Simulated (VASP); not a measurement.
# SrP2Os2 (P-3m1) in VASP: notebook

The runs below take SrP2Os2 through relaxation of cell and atoms, with PBEsol.

All numbers are computed with VASP 6.6.1; they aren't measurements. Logs are shortened: lines on timing, memory, paths and dates and some standing lists are left out, and cuts for length are marked.

**1. The cell of the first run**

It takes space group P-3m1 (No. 164, trigonal). The conventional cell has a = 4.178 Å, b = 4.178 Å, c = 6.555 Å, α = 90.00°, β = 90.00°, γ = 120.00°. Sr (site symmetry -3m) has 6 Os at 2.95 Å and 6 P at 3.35 Å within 3.9 Å. Within 3.4 Å of P (site symmetry 3m) lie 4 Os at 2.49 to 2.52 Å and 3 P at 3.07 Å and 3 Sr at 3.35 Å. Within 3.3 Å of Os (site symmetry 3m) lie 4 P at 2.49 to 2.52 Å and 3 Sr at 2.95 Å.

**2. Relaxation of cell and atoms, PBEsol**

The input, INCAR:

```
SYSTEM = SrP2Os2
PREC = Accurate
ENCUT = 600
EDIFF = 1E-6
ISMEAR = 0
SIGMA = 0.1
LREAL = .FALSE.
LASPH = .TRUE.
NELM = 80
ALGO = Normal
ISIF = 3
LWAVE = .FALSE.
LCHARG = .FALSE.
GGA = PS
IBRION = 2
NSW = 90
EDIFFG = -0.04
```

The input, KPOINTS:

```
Automatic mesh
0
G
  6 6 4
  0 0 0
```

The input, POSCAR:

```
SrP2Os2
1.0
    4.1782711037      0.0000000000      0.0000000000
   -2.0891355519      3.6184889197      0.0000000000
    0.0000000000      0.0000000000      6.5547538487
Sr P Os
1 2 2
Direct
    0.0000000000      0.0000000000      0.0000000000
    0.3333333333      0.6666666667      0.6444000000
    0.6666666667      0.3333333333      0.3556000000
    0.3333333333      0.6666666667      0.2599000000
    0.6666666667      0.3333333333      0.7401000000
```

Potentials or basis: VASP PAW PBE potentials, release 64 (Sr_sv, P, Os).

On the command line:

```console
$ cat potpaw_PBE.64/Sr_sv/POTCAR potpaw_PBE.64/P/POTCAR potpaw_PBE.64/Os/POTCAR > POTCAR
$ mpirun -np 1 vasp_std > vasp.out
```

OUTCAR:

```text
SYSTEM = SrP2Os2
   PREC = Accurate
   ENCUT = 600
   EDIFF = 1E-6
   ISMEAR = 0
   LREAL = .FALSE.
   LASPH = .TRUE.
   NELM = 80
   ISIF = 3
   GGA = PS
   IBRION = 2
   NSW = 90
   EDIFFG = -0.04

 ion  position               nearest neighbor table
   1  0.000  0.000  0.000-   4 2.95   5 2.95   5 2.95   4 2.95   5 2.95   4 2.95   2 3.35   3 3.35
                             2 3.35   3 3.35   3 3.35   2 3.35
   2  0.333  0.667  0.644-   5 2.49   5 2.49   5 2.49   4 2.52   1 3.35   1 3.35   1 3.35
   3  0.667  0.333  0.356-   4 2.49   4 2.49   4 2.49   5 2.52   1 3.35   1 3.35   1 3.35
   4  0.333  0.667  0.260-   3 2.49   3 2.49   3 2.49   2 2.52   1 2.95   1 2.95   1 2.95
   5  0.667  0.333  0.740-   2 2.49   2 2.49   2 2.49   3 2.52   1 2.95   1 2.95   1 2.95

  LATTYP: Found a hexagonal cell.
 ALAT       =     4.1782711037
 C/A-ratio  =     1.5687717925

  Lattice vectors:

 A1 = (   4.1782711037,   0.0000000000,   0.0000000000)
 A2 = (  -2.0891355519,   3.6184889197,   0.0000000000)
 A3 = (   0.0000000000,   0.0000000000,   6.5547538487)

Analysis of symmetry for initial positions (statically):
=====================================================================
 Subroutine PRICEL returns:
 Original cell was already a primitive cell.

 Routine SETGRP: Setting up the symmetry group for a
 hexagonal supercell.

 Subroutine GETGRP returns: Found 12 space group operations
 (whereof 12 operations were pure point group operations)
 out of a pool of 24 trial point group operations.

The static configuration has the point symmetry D_3d.

Analysis of symmetry for dynamics (positions and initial velocities):
=====================================================================
 Subroutine PRICEL returns:
 Original cell was already a primitive cell.

 Routine SETGRP: Setting up the symmetry group for a
 hexagonal supercell.

 Subroutine GETGRP returns: Found 12 space group operations
 (whereof 12 operations were pure point group operations)
 out of a pool of 24 trial point group operations.

The dynamic configuration has the point symmetry D_3d.

 Subroutine INISYM returns: Found 12 space group operations
 (whereof 12 operations are pure point group operations),
 and found     1 'primitive' translations

----------------------------------------------------------------------------------------

                                     Primitive cell

  volume of cell :      99.1015

  direct lattice vectors                    reciprocal lattice vectors
     4.178271104  0.000000000  0.000000000     0.239333441  0.138179226  0.000000000
    -2.089135552  3.618488920  0.000000000     0.000000000  0.276358453  0.000000000
     0.000000000  0.000000000  6.554753849     0.000000000  0.000000000  0.152561030

  length of vectors
     4.178271104  4.178271104  6.554753849     0.276358453  0.276358453  0.152561030

  position of ions in fractional coordinates (direct lattice)
     0.000000000  0.000000000  0.000000000
     0.333333333  0.666666667  0.644400000
     0.666666667  0.333333333  0.355600000
     0.333333333  0.666666667  0.259900000
     0.666666667  0.333333333  0.740100000

  ion indices of the primitive-cell ions
   primitive index   ion index
                 1           1
                 2           2
                 3           3
                 4           4
                 5           5

----------------------------------------------------------------------------------------

 KPOINTS: Automatic mesh

Automatic generation of k-mesh.
 Grid dimensions read from file:
 generate k-points for:    6    6    4

 Generating k-lattice:

  Cartesian coordinates                     Fractional coordinates (reciprocal lattice)
     0.039888907  0.023029871  0.000000000     0.166666667 -0.000000000  0.000000000
     0.000000000  0.046059742  0.000000000     0.000000000  0.166666667  0.000000000
     0.000000000  0.000000000  0.038140258     0.000000000  0.000000000  0.250000000

  Length of vectors
     0.046059742  0.046059742  0.038140258

  Shift w.r.t. Gamma in fractional coordinates (k-lattice)
     0.000000000  0.000000000  0.000000000

 Subroutine IBZKPT returns following result:
 ===========================================

 Found     24 irreducible k-points:

 Following reciprocal coordinates:
            Coordinates               Weight
  0.000000  0.000000  0.000000      1.000000
  0.166667  0.000000  0.000000      6.000000
  0.333333  0.000000  0.000000      6.000000
  0.500000  0.000000  0.000000      3.000000
  0.166667  0.166667  0.000000      6.000000
  0.333333  0.166667  0.000000     12.000000
[... 16 lines left out ...]
  0.333333  0.166667  0.500000     12.000000
  0.333333  0.333333  0.500000      2.000000
   k-points           NKPTS =     24   k-points in BZ     NKDIM =     24   number of bands    NBANDS=     22
   number of dos      NEDOS =    301   number of ions     NIONS =      5
   total plane-waves  NPLWV =  69984
   dimension x,y,z NGX =    36 NGY =   36 NGZ =   54
   dimension x,y,z NGXF=    72 NGYF=   72 NGZF=  108
   ions per type =               1   2   2
   NGX,Y,Z   is equivalent  to a cutoff of  14.32, 14.32, 13.70 a.u.
   NGXF,Y,Z  is equivalent  to a cutoff of  28.65, 28.65, 27.39 a.u.
 SYSTEM =  SrP2Os2
   PREC   = accura    normal or accurate (medium, high low for compatibility)
   ISTART =      0    job   : 0-new  1-cont  2-samecut
   ICHARG =      2    charge: 1-file 2-atom 10-const
   ISPIN  =      1    spin polarized calculation?
   LNONCOLLINEAR =      F non collinear calculations
   LSORBIT =      F    spin-orbit coupling
   LASPH  =      T    aspherical Exc in radial PAW
   ENCUT  =  600.0 eV  44.10 Ry    6.64 a.u.   8.35  8.35 13.09*2*pi/ulx,y,z
   NELM   =     80;   NELMIN=  2; NELMDL= -5     # of ELM steps
   EDIFF  = 0.1E-05   stopping-criterion for ELM
   LREAL  =      F    real-space projection
   EDIFFG = -.4E-01   stopping-criterion for IOM
   NSW    =     90    number of steps for IOM
   IBRION =      2    ionic relax: 0-MD 1-quasi-New 2-CG
   NFREE  =      1    steps in history (QN), initial steepest desc. (CG)
   ISIF   =      3    stress and relaxation
   ISYM   =      2    0-nonsym 1-usesym 2-fastsym
   POTIM  = 0.5000    time-step for ionic-motion
   TEBEG  =    0.0;   TEEND  =   0.0 temperature during run
   PSTRESS=    0.0 pullay stress
   NELECT =      36.0000    total number of electrons
   NUPDOWN=      -1.0000    fix difference up-down
   EMIN   =  10.00;   EMAX   =-10.00  energy-range for DOS
   EFERMI =   0.00;   METHOD = LEGACY
   ISMEAR =     0;   SIGMA  =   0.10  broadening in eV -4-tet -1-fermi 0-gaus
   EFERMI_NEDOS =   21; number of points for ismear=-14 and -15
   IALGO  =     38    algorithm
   IMIX   =      4    mixing-type and parameters
     AMIX     =   0.40;   BMIX     =  1.00
     AMIX_MAG =   1.60;   BMIX_MAG =  1.00
  volume/ion in A,a.u.               =      19.82       133.75
  Fermi-wavevector in a.u.,A,eV,Ry     =   1.168106  2.207400 18.564763  1.364472
  Thomas-Fermi vector in A             =   2.304597
   LORBIT       =      0    0 simple, 1 ext, 2 COOP (PROOUT), +10 PAW based schemes
   GGA     = PS    functional components
   LHFCALC =     F    Hartree Fock is set to
   AEXX    =    0.0000 exact exchange contribution
   IVDW    =     0    specifies the selected vdW correction
   LEPSILON=     F    determine dielectric tensor
   LRPA    =     F    only Hartree local field effects (RPA)
 conjugate gradient relaxation of ions
 non-spin polarized calculation
 Gauss-broadening in eV      SIGMA  =   0.10
  energy-cutoff  :      600.00
  volume of cell :       99.10
 maximum number of plane-waves:      3333
 NGX is ok and might be reduce to    36
   NGX = 17   NGY = 17   NGZ = 27

--------------------------------------- Ionic step        1  -------------------------------------------

 number of electron      35.9999997 magnetization

 Free energy of the ion-electron system (eV)
  ---------------------------------------------------
  ext. energy  EPLUGINS =         0.00000000
  ---------------------------------------------------
  free energy    TOTEN  =       -36.11236402 eV

  energy without entropy =      -36.10224881  energy(sigma->0) =      -36.10730641

------------------------ aborting loop because EDIFF is reached ----------------------------------------

  FORCE on cell =-STRESS in cart. coord.  units (eV):
  Direction    XX          YY          ZZ          XY          YZ          ZX
  --------------------------------------------------------------------------------------
  -------------------------------------------------------------------------------------
  Total       -7.7585697     -7.7585697     -7.2430631      0.0000000      0.0000000      0.0000000
  in kB     -125.4330544   -125.4330544   -117.0988430      0.0000000      0.0000000      0.0000000
  external PRESSURE =    -122.6549839 kB  Pullay stress =       0.0000000 kB
[... 98 lines left out ...]
  FREE ENERGIE OF THE ION-ELECTRON SYSTEM (eV)
  ---------------------------------------------------
  free  energy   TOTEN  =       -37.1978751651 eV

  energy  without entropy=      -37.1888131950  energy(sigma->0) =      -37.19334418

 E-fermi :   4.6824     XC(G=0):  -9.8847

 val. band max:        4.6687848565   @ k =   0.1667   0.0000   0.0000
 cond. band min:       4.7502501968   @ k =   0.3333   0.3333   0.2500
 fundamental gap:      0.0814653403
 Fermi energy:         4.6824418848

 k-point     1 :       0.0000    0.0000    0.0000
  band No.  band energies     occupation
      1     -31.5512      2.00000
      2     -13.5523      2.00000
      3     -13.4441      2.00000
      4     -13.4441      2.00000
      5      -7.8873      2.00000
      6      -6.5102      2.00000
[... 574 lines left out ...]
      6      -6.5884      2.00000
[... 14 lines left out ...]
     21       5.1714      0.00000
     22       6.2905      0.00000

[... ionic steps 4 to 16 ...]

--------------------------------------- Ionic step       17  -------------------------------------------

 number of electron      36.0000002 magnetization

------------------------ aborting loop because EDIFF is reached ----------------------------------------

  FORCE on cell =-STRESS in cart. coord.  units (eV):
  Direction    XX          YY          ZZ          XY          YZ          ZX
  --------------------------------------------------------------------------------------
  -------------------------------------------------------------------------------------
  Total        0.1488593      0.1488593     -0.1651140     -0.0000000     -0.0000000      0.0000000
  in kB        2.5766914      2.5766914     -2.8580530     -0.0000000     -0.0000000      0.0000000
  external PRESSURE =       0.7651099 kB  Pullay stress =       0.0000000 kB
[... 63 lines left out ...]
  energy  without entropy=      -40.3751332117  energy(sigma->0) =      -40.38327473

--------------------------------------- Ionic step       19  -------------------------------------------

 number of electron      36.0000002 magnetization

 Free energy of the ion-electron system (eV)
  ---------------------------------------------------
  ext. energy  EPLUGINS =         0.00000000
  ---------------------------------------------------
  free energy    TOTEN  =       -40.39224134 eV

  energy without entropy =      -40.37585113  energy(sigma->0) =      -40.38404623

 E-fermi :   6.4604     XC(G=0): -11.2390

 val. band max:        6.4273268110   @ k =   0.3333   0.1667   0.2500
 cond. band min:       6.4799072833   @ k =   0.1667   0.1667   0.2500
 fundamental gap:      0.0525804723
 Fermi energy:         6.4603943847

 k-point     1 :       0.0000    0.0000    0.0000
  band No.  band energies     occupation
      1     -28.3253      2.00000
      2     -10.6178      2.00000
      3     -10.2918      2.00000
      4     -10.2918      2.00000
      5      -6.6944      2.00000
      6      -5.2025      2.00000
[... 621 lines left out ...]
  FREE ENERGIE OF THE ION-ELECTRON SYSTEM (eV)
  ---------------------------------------------------
  free  energy   TOTEN  =       -40.3922413384 eV

  energy  without entropy=      -40.3758511268  energy(sigma->0) =      -40.38404623

 reached required accuracy - stopping structural energy minimisation
```

Run time: 34 min. Hardware: 1 thread of Intel Xeon 8259CL, shared host; peak memory 0.29 GiB.

What came out:

| Item | Value |
| --- | --- |
| Free energy | -40.3922 eV |
| Relaxed volume | 18.57 Å³/atom |
| Relaxed cell | a = 3.896 Å, b = 3.896 Å, c = 7.062 Å, α = 90.00°, β = 90.00°, γ = 120.00° |
| Space group after relaxing (to 0.1 Å) | P-3m1 (No. 164) |
| Pressure after relaxing | 0.2 GPa |
| Largest force after relaxing | 0.027 eV/Å |
| Band gap on the k mesh | zero (bands 18 and 19 overlap by 2.34 eV) |

Forces in eV/Å, atoms in the order of the input:
```
Sr   0.000  0.000  0.000
P    0.000  0.000  0.027
P    0.000  0.000 -0.027
Os   0.000  0.000  0.009
Os   0.000  0.000 -0.009
```

Final structure:
```cif
data_structure
_symmetry_space_group_name_H-M 'P 1'
_symmetry_Int_Tables_number 1
_cell_length_a 3.8960
_cell_length_b 3.8960
_cell_length_c 7.0615
_cell_angle_alpha 90.000
_cell_angle_beta 90.000
_cell_angle_gamma 120.000
_cell_volume 92.83
loop_
_atom_site_label
_atom_site_type_symbol
_atom_site_fract_x
_atom_site_fract_y
_atom_site_fract_z
_atom_site_occupancy
Sr1 Sr 0.00000 0.00000 0.00000 1
P1 P 0.33333 0.66667 0.70314 1
P2 P 0.66667 0.33333 0.29686 1
Os1 Os 0.33333 0.66667 0.37075 1
Os2 Os 0.66667 0.33333 0.62925 1
```

Levels at points of the mesh, in eV from the Fermi level:
| k point | band 14 | band 15 | band 16 | band 17 | band 18 | band 19 | band 20 | band 21 | band 22 |
| --- | --- | --- | --- | --- | --- | --- | --- | --- | --- |
| (0.00, 0.00, 0.00) | -2.84 | -1.83 | -0.48 | -0.48 | 1.73 | 2.50 | 2.75 | 2.79 | 2.79 |
| (0.50, 0.00, 0.00) | -2.70 | -2.52 | -1.40 | -0.86 | -0.74 | -0.61 | -0.54 | 1.04 | 2.77 |
| (0.00, 0.00, 0.50) | -2.71 | -1.51 | -0.75 | -0.75 | 0.64 | 2.30 | 2.30 | 3.25 | 3.76 |
| (0.50, 0.00, 0.50) | -2.54 | -2.26 | -1.77 | -1.18 | -0.85 | -0.52 | 0.10 | 1.87 | 3.09 |

Caveat: the PAW data sets were made with another functional, which shifts forces and pressure a little; spin-orbit coupling is left out, which moves the levels of the heavy elements.

[end of part 1 of 2]

The gap in the log of VASP goes by the Fermi energy; the results here count the filled bands.